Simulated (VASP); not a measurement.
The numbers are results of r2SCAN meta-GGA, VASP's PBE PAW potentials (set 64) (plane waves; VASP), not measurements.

The input files of a VASP run:

### KPOINTS
```
Automatic mesh
0
Gamma
8 8 8
0 0 0
```

### INCAR
```
ALGO = Normal
EDIFF = 1E-6
EDIFFG = -0.01
ENCUT = 520
IBRION = 2
ISIF = 3
ISMEAR = 0
LASPH = .TRUE.
LCHARG = .FALSE.
LMAXMIX = 4
LMIXTAU = .TRUE.
LREAL = .FALSE.
LWAVE = .FALSE.
METAGGA = R2SCAN
NELM = 100
NSW = 60
PREC = Accurate
SIGMA = 0.05
SYSTEM = SnO
```

**POSCAR**
```
SnO
1
    2.8233190000     0.0000000000     0.0000000000
    0.0000000000     2.8233190000     0.0000000000
    0.0000000000     0.0000000000     2.8233190000
Sn O
1 1
Direct
  0.0000000000   0.0000000000   0.0000000000
  0.5000000000   0.5000000000   0.5000000000
```

POTCAR, in this order: Sn_d O (PBE.64 set). Program: vasp_std.

The run wrote:

OUTCAR:
```
 ion  position               nearest neighbor table
   1  0.000  0.000  0.000-   2 2.45   2 2.45   2 2.45   2 2.45   2 2.45   2 2.45   2 2.45   2 2.45
  LATTYP: Found a simple cubic cell.
 ALAT       =     2.8233190000
 Subroutine PRICEL returns:
 Original cell was already a primitive cell.
 Subroutine GETGRP returns: Found 48 space group operations
The static configuration has the point symmetry O_h .
The dynamic configuration has the point symmetry O_h .
 Subroutine INISYM returns: Found 48 space group operations
 Subroutine IBZKPT returns following result:
 Found     35 irreducible k-points:

 Following reciprocal coordinates:
            Coordinates               Weight
  0.000000  0.000000  0.000000      1.000000
  0.125000  0.000000  0.000000      6.000000
  0.250000  0.000000  0.000000      6.000000
  0.375000  0.000000  0.000000      6.000000
  0.500000  0.000000  0.000000      3.000000
  0.125000  0.125000  0.000000     12.000000
  0.250000  0.125000  0.000000     24.000000
  0.375000  0.125000  0.000000     24.000000
  0.500000  0.125000  0.000000     12.000000
  0.250000  0.250000  0.000000     12.000000
  0.375000  0.250000  0.000000     24.000000
  0.500000  0.250000  0.000000     12.000000
  0.375000  0.375000  0.000000     12.000000
  0.500000  0.375000  0.000000     12.000000
  0.500000  0.500000  0.000000      3.000000
  0.125000  0.125000  0.125000      8.000000
  0.250000  0.125000  0.125000     24.000000
  0.375000  0.125000  0.125000     24.000000
  0.500000  0.125000  0.125000     12.000000
  0.250000  0.250000  0.125000     24.000000
  0.375000  0.250000  0.125000     48.000000
  0.500000  0.250000  0.125000     24.000000
  0.375000  0.375000  0.125000     24.000000
  0.500000  0.375000  0.125000     24.000000
  0.500000  0.500000  0.125000      6.000000
...
```

**OSZICAR**
```
...
DAV:   3    -0.315545624432E+02    0.16114E-02   -0.58850E-03  1366   0.113E+00    0.144E-01
DAV:   4    -0.315539422293E+02    0.62021E-03   -0.17801E-03  1392   0.747E-01    0.226E-02
DAV:   5    -0.315539268465E+02    0.15383E-04   -0.23387E-04  1018   0.187E-01    0.128E-02
DAV:   6    -0.315539827947E+02   -0.55948E-04   -0.86388E-05   986   0.924E-02    0.740E-03
DAV:   7    -0.315539981382E+02   -0.15343E-04   -0.88767E-06  1004   0.271E-02    0.591E-03
DAV:   8    -0.315539936414E+02    0.44968E-05   -0.79906E-06   980   0.267E-02    0.236E-03
DAV:   9    -0.315539976575E+02   -0.40161E-05   -0.27640E-06   992   0.163E-02    0.880E-04
DAV:  10    -0.315539978025E+02   -0.14505E-06   -0.94569E-08   496   0.407E-03
   4 F= -.31553998E+02 E0= -.31553709E+02  d E =-.104635E+01
       N       E                     dE             d eps       ncg     rms          rms(c)
DAV:   1    -0.315595674788E+02   -0.55698E-02   -0.11320E-01  1184   0.608E+00    0.483E-01
DAV:   2    -0.315550760130E+02    0.44915E-02   -0.16692E-02  1082   0.157E+00    0.181E-01
DAV:   3    -0.315543359594E+02    0.74005E-03   -0.26564E-03  1356   0.781E-01    0.967E-02
DAV:   4    -0.315540552995E+02    0.28066E-03   -0.80872E-04  1392   0.507E-01    0.153E-02
DAV:   5    -0.315540514018E+02    0.38977E-05   -0.10328E-04  1018   0.126E-01    0.777E-03
DAV:   6    -0.315540694826E+02   -0.18081E-04   -0.43272E-05   986   0.655E-02    0.521E-03
DAV:   7    -0.315540810592E+02   -0.11577E-04   -0.59166E-06   992   0.223E-02    0.396E-03
DAV:   8    -0.315540787846E+02    0.22747E-05   -0.39141E-06   980   0.184E-02    0.182E-03
DAV:   9    -0.315540807528E+02   -0.19682E-05   -0.14123E-06   716   0.116E-02    0.544E-04
DAV:  10    -0.315540808490E+02   -0.96194E-07   -0.75764E-08   490   0.361E-03
   5 F= -.31554081E+02 E0= -.31553800E+02  d E =-.104643E+01
       N       E                     dE             d eps       ncg     rms          rms(c)
DAV:   1    -0.315540816646E+02   -0.91181E-06   -0.10055E-06   490   0.183E-02    0.135E-03
DAV:   2    -0.315540816206E+02    0.43984E-07   -0.13307E-07   490   0.500E-03
   6 F= -.31554082E+02 E0= -.31553801E+02  d E =-.771632E-06
       N       E                     dE             d eps       ncg     rms          rms(c)
DAV:   1    -0.315540843796E+02   -0.27150E-05   -0.94006E-06   980   0.554E-02    0.470E-03
DAV:   2    -0.315540838850E+02    0.49452E-06   -0.13951E-06   498   0.154E-02
   7 F= -.31554084E+02 E0= -.31553803E+02  d E =-.303607E-05
       N       E                     dE             d eps       ncg     rms          rms(c)
DAV:   1    -0.315540838490E+02    0.53060E-06   -0.22946E-07   490   0.746E-03    0.933E-04
DAV:   2    -0.315540837887E+02    0.60273E-07   -0.54332E-08   490   0.322E-03
   8 F= -.31554084E+02 E0= -.31553803E+02  d E =0.963496E-07
       N       E                     dE             d eps       ncg     rms          rms(c)
DAV:   1    -0.315540837784E+02    0.70539E-07   -0.20378E-08   490   0.206E-03    0.936E-05
DAV:   2    -0.315540837792E+02   -0.73351E-09   -0.11158E-08   490   0.120E-03
   9 F= -.31554084E+02 E0= -.31553803E+02  d E =0.105883E-06
       N       E                     dE             d eps       ncg     rms          rms(c)
DAV:   1    -0.315540838152E+02   -0.36723E-07   -0.44313E-09   490   0.928E-04    0.772E-05
DAV:   2    -0.315540838193E+02   -0.41832E-08   -0.16519E-09   490   0.513E-04
  10 F= -.31554084E+02 E0= -.31553803E+02  d E =0.657101E-07
       N       E                     dE             d eps       ncg     rms          rms(c)
DAV:   1    -0.315540838950E+02   -0.79835E-07   -0.93665E-09   490   0.179E-03    0.135E-04
DAV:   2    -0.315540838963E+02   -0.12747E-08   -0.13397E-09   490   0.537E-04
  11 F= -.31554084E+02 E0= -.31553803E+02  d E =-.112168E-07
       N       E                     dE             d eps       ncg     rms          rms(c)
DAV:   1    -0.315540840415E+02   -0.14651E-06   -0.35508E-08   490   0.348E-03    0.284E-04
DAV:   2    -0.315540840384E+02    0.30727E-08   -0.51900E-09   490   0.104E-03
  12 F= -.31554084E+02 E0= -.31553803E+02  d E =-.153379E-06
       N       E                     dE             d eps       ncg     rms          rms(c)
DAV:   1    -0.315540843291E+02   -0.28763E-06   -0.14148E-07   490   0.690E-03    0.580E-04
DAV:   2    -0.315540843169E+02    0.12243E-07   -0.21704E-08   490   0.211E-03
  13 F= -.31554084E+02 E0= -.31553804E+02  d E =-.431843E-06
       N       E                     dE             d eps       ncg     rms          rms(c)
DAV:   1    -0.315540849084E+02   -0.57926E-06   -0.56562E-07   490   0.138E-02    0.116E-03
DAV:   2    -0.315540848690E+02    0.39365E-07   -0.87426E-08   490   0.424E-03
  14 F= -.31554085E+02 E0= -.31553804E+02  d E =-.983978E-06
       N       E                     dE             d eps       ncg     rms          rms(c)
DAV:   1    -0.315540861083E+02   -0.11999E-05   -0.22986E-06   738   0.275E-02    0.239E-03
DAV:   2    -0.315540859651E+02    0.14319E-06   -0.33695E-07   490   0.848E-03
  15 F= -.31554086E+02 E0= -.31553805E+02  d E =-.208007E-05
       N       E                     dE             d eps       ncg     rms          rms(c)
DAV:   1    -0.315540886960E+02   -0.25877E-05   -0.94965E-06   992   0.549E-02    0.497E-03
DAV:   2    -0.315540881427E+02    0.55324E-06   -0.15316E-06   498   0.161E-02
  16 F= -.31554088E+02 E0= -.31553807E+02  d E =-.425769E-05
       N       E                     dE             d eps       ncg     rms          rms(c)
DAV:   1    -0.315540946063E+02   -0.59103E-05   -0.38733E-05  1142   0.110E-01    0.101E-02
DAV:   2    -0.315540925267E+02    0.20796E-05   -0.67930E-06   990   0.320E-02    0.384E-03
DAV:   3    -0.315540922463E+02    0.28042E-06   -0.10157E-06   490   0.163E-02
  17 F= -.31554092E+02 E0= -.31553811E+02  d E =-.836124E-05
       N       E                     dE             d eps       ncg     rms          rms(c)
DAV:   1    -0.315541078383E+02   -0.15312E-04   -0.15317E-04  1190   0.223E-01    0.188E-02
DAV:   2    -0.315541009812E+02    0.68571E-05   -0.26144E-05  1058   0.593E-02    0.714E-03
DAV:   3    -0.315540999271E+02    0.10540E-05   -0.38669E-06   668   0.293E-02    0.365E-03
DAV:   4    -0.315540993329E+02    0.59427E-06   -0.13474E-06   522   0.209E-02
  18 F= -.31554099E+02 E0= -.31553818E+02  d E =-.154478E-04
       N       E                     dE             d eps       ncg     rms          rms(c)
DAV:   1    -0.315541431527E+02   -0.43226E-04   -0.64645E-04  1184   0.465E-01    0.370E-02
DAV:   2    -0.315541175037E+02    0.25649E-04   -0.99973E-05  1040   0.118E-01    0.141E-02
DAV:   3    -0.315541132069E+02    0.42968E-05   -0.16327E-05  1290   0.585E-02    0.731E-03
DAV:   4    -0.315541112110E+02    0.19958E-05   -0.47349E-06  1110   0.404E-02    0.154E-03
DAV:   5    -0.315541111974E+02    0.13670E-07   -0.61684E-07   580   0.994E-03
  19 F= -.31554111E+02 E0= -.31553829E+02  d E =-.273123E-04
       N       E                     dE             d eps       ncg     rms          rms(c)
DAV:   1    -0.315542528544E+02   -0.14164E-03   -0.25970E-03  1184   0.927E-01    0.742E-02
DAV:   2    -0.315541493683E+02    0.10349E-03   -0.40278E-04  1064   0.238E-01    0.285E-02
DAV:   3    -0.315541311629E+02    0.18205E-04   -0.66553E-05  1350   0.117E-01    0.147E-02
DAV:   4    -0.315541236126E+02    0.75502E-05   -0.18972E-05  1420   0.807E-02    0.293E-03
DAV:   5    -0.315541234988E+02    0.11380E-06   -0.24690E-06   826   0.196E-02
  20 F= -.31554123E+02 E0= -.31553840E+02  d E =-.396138E-04
```

### OUTCAR
```
------------------------ aborting loop because EDIFF is reached ----------------------------------------
  FORCE on cell =-STRESS in cart. coord.  units (eV):
  Direction    XX          YY          ZZ          XY          YZ          ZX
  --------------------------------------------------------------------------------------
  Total        0.0005876      0.0005876      0.0005876      0.0000000      0.0000000     -0.0000000
  in kB        0.0318309      0.0318309      0.0318309      0.0000000      0.0000000     -0.0000000
  external PRESSURE =       0.0318309 kB  Pullay stress =       0.0000000 kB
  volume of cell :       29.58
      direct lattice vectors                 reciprocal lattice vectors
     3.092515136 -0.000000000  0.000000000     0.323361392  0.000000000  0.000000000
    -0.000000000  3.092515136 -0.000000000     0.000000000  0.323361392 -0.000000000
    -0.000000000  0.000000000  3.092515136    -0.000000000  0.000000000  0.323361392
 POSITION                                       TOTAL-FORCE (eV/Angst)
 -----------------------------------------------------------------------------------
     -0.00000      0.00000      3.09252         0.000000     -0.000000      0.000000
      1.54626      1.54626      1.54626        -0.000000      0.000000      0.000000
 -----------------------------------------------------------------------------------
    total drift:                                0.000000      0.000000      0.000000
  FREE ENERGIE OF THE ION-ELECTRON SYSTEM (eV)
  ---------------------------------------------------
  free  energy   TOTEN  =       -31.5541234988 eV

  energy  without entropy=      -31.5535564460  energy(sigma->0) =      -31.55383997

 reached required accuracy - stopping structural energy minimisation
```
(Selected blocks of OUTCAR.)

File CONTCAR:
```
SnO
   1.00000000000000
     3.0925151355943825   -0.0000000000000000    0.0000000000000000
    -0.0000000000000000    3.0925151355943825   -0.0000000000000000
    -0.0000000000000000    0.0000000000000000    3.0925151355943825
  Sn              O
     1     1
Direct
     0.0000000000000000    0.0000000000000000    1.0000000000000000
     0.5000000000000000    0.5000000000000000    0.5000000000000000
```

OUTCAR:
```
 val. band max:        8.5906268052   @ k =   0.5000   0.1250   0.0000

 cond. band min:       8.7493749127   @ k =   0.5000   0.1250   0.0000


 Fermi energy:         8.6169049638

 k-point     1 :       0.0000    0.0000    0.0000
  band No.  band energies     occupation
      1     -14.0757      2.00000
      2     -14.0757      2.00000
      3     -13.6732      2.00000
      4     -13.6732      2.00000
      5     -13.6732      2.00000
      6     -10.8152      2.00000
      7       0.8255      2.00000
      8       5.6771      2.00000
      9       5.6771      2.00000
     10       5.6771      2.00000
     11      17.1058      0.00000
     12      17.1892      0.00000
     13      17.1892      0.00000
     14      17.1892      0.00000

 k-point     2 :       0.1250    0.0000    0.0000
  band No.  band energies     occupation
      1     -14.0732      2.00000
      2     -14.0332      2.00000
      3     -13.6879      2.00000
      4     -13.6879      2.00000
      5     -13.6719      2.00000
      6     -10.7231      2.00000
      7       0.5979      2.00000
      8       5.7807      2.00000
      9       5.7829      2.00000
     10       5.7829      2.00000
     11      14.6638      0.00000
     12      17.0778      0.00000
     13      17.0778      0.00000
     14      17.3002      0.00000

 k-point     3 :       0.2500    0.0000    0.0000
  band No.  band energies     occupation
      1     -14.0671      2.00000
      2     -13.9307      2.00000
      3     -13.7234      2.00000
      4     -13.7234      2.00000
      5     -13.6689      2.00000
      6     -10.4872      2.00000
      7       0.0387      2.00000
      8       6.0506      2.00000
      9       6.0506      2.00000
     10       6.1550      2.00000
     11      12.2710      0.00000
     12      16.7568      0.00000
     13      16.7568      0.00000
     14      17.8881      0.00000

 k-point     4 :       0.3750    0.0000    0.0000
  band No.  band energies     occupation
...
```

The relaxed cell is a metal in this run: the "val. band max" and "cond. band min" lines give only the mesh levels on either side of the Fermi energy, not the edges of a gap.

Energy and stress use the plane-wave basis of the starting cell. Unless said otherwise, spin-orbit coupling is left out, though it shifts the bands of the heavy elements here.

The structure was generated: SnO was put into the CsCl type (Pm-3m), which need not be its known phase. This run relaxes it. Symmetry was kept, so distortions that lower it aren't found.
